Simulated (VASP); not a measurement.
Given:

```
GaN
1.0
    1.60959    -2.78789     0.00000
    1.60959     2.78789     0.00000
    0.00000     0.00000     5.24150
Ga N
2 2
Cartesian
  1.60959  -0.92930   2.62100
  1.60959   0.92930   0.00025
  1.60959  -0.92930   4.59655
  1.60959   0.92930   1.95079
```

Computed with PBE GGA, VASP's PBE PAW potentials (set 64) (plane waves; VASP). Run with 600 eV cut-off, 10×10×6 Γ-centred mesh, Gaussian smearing of 0.050 eV, potentials Ga_d N.

### Question
What does the run give for the energy per atom (σ→0), largest force?

### Answer

```json
{
  "energy per atom (σ→0)": "-586.8 kJ/mol of atoms",
  "largest_force": "0.421 eV/Å"
}
```

Total energies compare only between runs with the same potentials, cut-off and functional.

The compound is GaN in the wurtzite structure. This cell was strained or had an atom moved on purpose.
